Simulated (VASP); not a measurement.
# Se3S (Fm-3m) in VASP: a series of runs, part 2 of 2

VASP 6.6.1. Earlier steps stand in the parts before.

**6. Single point, PBE**

This run uses another cell than the first one, of 21.36 Å³/atom, 1.120 times its volume.

Contents of INCAR:

```
PREC = Accurate ; ENCUT = 520
EDIFF = 1E-6 ; ISMEAR = 0
SIGMA = 0.1 ; LREAL = False
LASPH = True ; NELM = 100
ALGO = Fast ; ISIF = 2
LWAVE = False ; LCHARG = False
GGA = PE ; NBANDS = 20
```

Contents of KPOINTS:

```
Automatic mesh
0
Gamma
  12 12 12
```

Contents of POSCAR:

```
Se3S
1.0
    3.9244135042      2.2657611931      1.6014859012
   -3.9244135042      2.2657611931      1.6014859012
    0.0000000000     -4.5315223861      1.6014859012
Se S
3 1
Direct
    0.0000000000      0.0000000000      0.5000000000
    0.5000000000      0.0000000000      0.0000000000
    0.0000000000      0.5000000000      0.0000000000
    0.5000000000      0.5000000000      0.5000000000
```

Potentials or basis: VASP PAW PBE potentials, release 64 (Se, S).

Launch:

```bash
cat potpaw_PBE.64/Se/POTCAR potpaw_PBE.64/S/POTCAR > POTCAR
mpirun -np 1 vasp_std > vasp.out
```

OUTCAR:

```text
PREC = Accurate
   ENCUT = 520
   EDIFF = 1E-6
   ISMEAR = 0
   LREAL = False
   LASPH = True
   NELM = 100
   ISIF = 2
   GGA = PE

 ion  position               nearest neighbor table
   1  0.000  0.000  0.500-   2 2.77   3 2.77   3 2.77   2 2.77   4 2.77   4 2.77
   2  0.500  0.000  0.000-   1 2.77   4 2.77   4 2.77   1 2.77   3 2.77   3 2.77
   3  0.000  0.500  0.000-   1 2.77   4 2.77   1 2.77   4 2.77   2 2.77   2 2.77
   4  0.500  0.500  0.500-   2 2.77   3 2.77   2 2.77   3 2.77   1 2.77   1 2.77

  LATTYP: Found a trigonal (rhomboedric) cell.
 ALAT       =     4.8061889505
 COS(alpha) =    -0.3334533824

  Lattice vectors:

 A1 = (   3.9244135042,   2.2657611931,   1.6014859012)
 A2 = (  -3.9244135042,   2.2657611931,   1.6014859012)
 A3 = (   0.0000000000,  -4.5315223861,   1.6014859012)

Analysis of symmetry for initial positions (statically):
=====================================================================
 Subroutine PRICEL returns:
 Original cell was already a primitive cell.

 Routine SETGRP: Setting up the symmetry group for a
[... 173 lines left out ...]

 E-fermi :   5.0579     XC(G=0): -10.0275

 val. band max:        5.0503896401   @ k =  -0.4167   0.1667   0.0833
 cond. band min:       5.0595999463   @ k =   0.2500   0.1667   0.0000
 fundamental gap:      0.0092103062
 Fermi energy:         5.0578996513

 k-point     1 :       0.0000    0.0000    0.0000
  band No.  band energies     occupation
      1     -11.0991      2.00000
      2      -6.7853      2.00000
      3      -6.7853      2.00000
      4      -6.5924      2.00000
      5      -0.1639      2.00000
      6      -0.1614      2.00000
[... 541 lines left out ...]
     19      11.5473      0.00000
     20      15.0733      0.00000

 [... further k-points ...]

------------------------ aborting loop because EDIFF is reached ----------------------------------------

  FORCE on cell =-STRESS in cart. coord.  units (eV):
  Direction    XX          YY          ZZ          XY          YZ          ZX
  --------------------------------------------------------------------------------------
  -------------------------------------------------------------------------------------
  Total       -0.0002771     -0.0002771      0.0014226     -0.0000000      0.0000000      0.0000000
  in kB       -0.0051961     -0.0051961      0.0266760     -0.0000000      0.0000000      0.0000000
  external PRESSURE =       0.0054279 kB  Pullay stress =       0.0000000 kB

 VOLUME and BASIS-vectors are now :
 -----------------------------------------------------------------------------
  energy-cutoff  :      520.00
  volume of cell :       85.44
      direct lattice vectors                 reciprocal lattice vectors
     3.924413504  2.265761193  1.601485901     0.127407573  0.073558797  0.208140036
    -3.924413504  2.265761193  1.601485901    -0.127407573  0.073558797  0.208140036
     0.000000000 -4.531522386  1.601485901     0.000000000 -0.147117593  0.208140036

 POSITION                                       TOTAL-FORCE (eV/Angst)
 -----------------------------------------------------------------------------------
      0.00000     -2.26576      0.80074        -0.000000      0.000000     -0.000000
      1.96221      1.13288      0.80074        -0.000000     -0.000000      0.000000
     -1.96221      1.13288      0.80074         0.000000      0.000000      0.000000
      0.00000      0.00000      2.40223        -0.000000     -0.000000     -0.000000
 -----------------------------------------------------------------------------------
    total drift:                               -0.000000      0.000000      0.000000

  FREE ENERGIE OF THE ION-ELECTRON SYSTEM (eV)
  ---------------------------------------------------
  free  energy   TOTEN  =       -13.4732521426 eV

  energy  without entropy=      -13.4623449436  energy(sigma->0) =      -13.46779854
```

OSZICAR:

```text
N       E                     dE             d eps       ncg     rms          rms(c)
DAV:   1     0.115145095315E+03    0.11515E+03   -0.10303E+04  7560   0.103E+03
DAV:   2    -0.577168404470E+01   -0.12092E+03   -0.11648E+03 10444   0.175E+02
DAV:   3    -0.134404369430E+02   -0.76688E+01   -0.75906E+01  9128   0.468E+01
DAV:   4    -0.135141145714E+02   -0.73678E-01   -0.73610E-01  9032   0.537E+00
DAV:   5    -0.135149183541E+02   -0.80378E-03   -0.80372E-03  9440   0.569E-01    0.104E+01
RMM:   6    -0.134659190388E+02    0.48999E-01   -0.12200E-01  7837   0.125E+00    0.611E+00
RMM:   7    -0.134723526822E+02   -0.64336E-02   -0.11918E-02  8069   0.627E-01    0.222E+00
RMM:   8    -0.134730449788E+02   -0.69230E-03   -0.39201E-03  8572   0.381E-01    0.820E-02
RMM:   9    -0.134732025878E+02   -0.15761E-03   -0.65000E-04  8823   0.147E-01    0.628E-02
RMM:  10    -0.134732488968E+02   -0.46309E-04   -0.13583E-04  8424   0.773E-02    0.179E-02
RMM:  11    -0.134732516152E+02   -0.27184E-05   -0.25830E-05  9058   0.306E-02    0.145E-02
RMM:  12    -0.134732521426E+02   -0.52740E-06   -0.56189E-06  7774   0.151E-02
   1 F= -.13473252E+02 E0= -.13467799E+02  d E =-.109072E-01
```

stdout:

```text
POSCAR found type information on POSCAR SeS
 POSCAR found :  2 types and       4 ions
 scaLAPACK will be used
 LDA part: xc-table for (Slater+PW92), standard interpolation
 POSCAR, INCAR and KPOINTS ok, starting setup
 FFT: planning ... GRIDC
 FFT: planning ... GRID_SOFT
 FFT: planning ... GRID
 WAVECAR not read
 entering main loop
```

Wall time 87 s (1 thread of Intel Xeon 6975P-C (Granite Rapids), shared host); peak memory 0.4 GiB.

What came out:

```yaml
Free_energy: -13.4733 eV
Pressure: 0.0 GPa
Band_gap_on_the_k_mesh: none (metal or under the smearing width)
```

Levels at points of the mesh, in eV from the Fermi level:
```
           k point  band 8  band 9  band 10  band 11  band 12  band 13  band 14  band 15  band 16  band 17
(0.00, 0.00, 0.00)   -4.99   -4.99    -4.99     1.37     1.38     1.38     3.00     3.00     3.00     4.14
(0.50, 0.00, 0.00)   -2.86   -2.81    -2.76    -1.37    -1.06    -0.93    -0.73     2.30     2.98     6.81
(0.50, 0.50, 0.00)   -2.86   -2.81    -2.76    -1.37    -1.07    -0.93    -0.73     2.30     2.97     6.81
(0.50, 0.50, 0.50)   -3.37   -3.37    -3.37     2.48     2.48     2.48     3.18     3.18     3.18     5.93
```

**7. Summary**

| task | cell | k mesh | cutoff (eV) | mesh quality | gap on the mesh (eV) | pressure (GPa) |
| --- | --- | --- | --- | --- | --- | --- |
| single point | Fm-3m, 19.08 Å³/atom | 4 × 4 × 4 | 520 | coarse | none | -0.3 |
| relaxation of cell and atoms | relaxed | 4 × 4 × 4 | 600 | not flagged | none | 0.1 |
| single point | R-3m, 25.92 Å³/atom | 3 × 3 × 3 | 520 | not flagged | none | 2.8 |
| single point | Pm-3m, 31.4 Å³/atom | 4 × 4 × 4 | 520 | not flagged | none | -1.9 |
| single point | R-3m, 21.36 Å³/atom | 12 × 12 × 12 | 520 | not flagged | none | 0.0 |

Alike in all rows: level PBE; potentials or basis VASP PAW PBE potentials, release 64 (Se, S); no spin polarisation; smearing gaussian 0.1 eV.

Caveats: some runs use coarse meshes; the volume moved by over 15 % at a fixed basis, so the end points are rough (some runs).

Absolute energies hang on the potentials; compare differences alone.
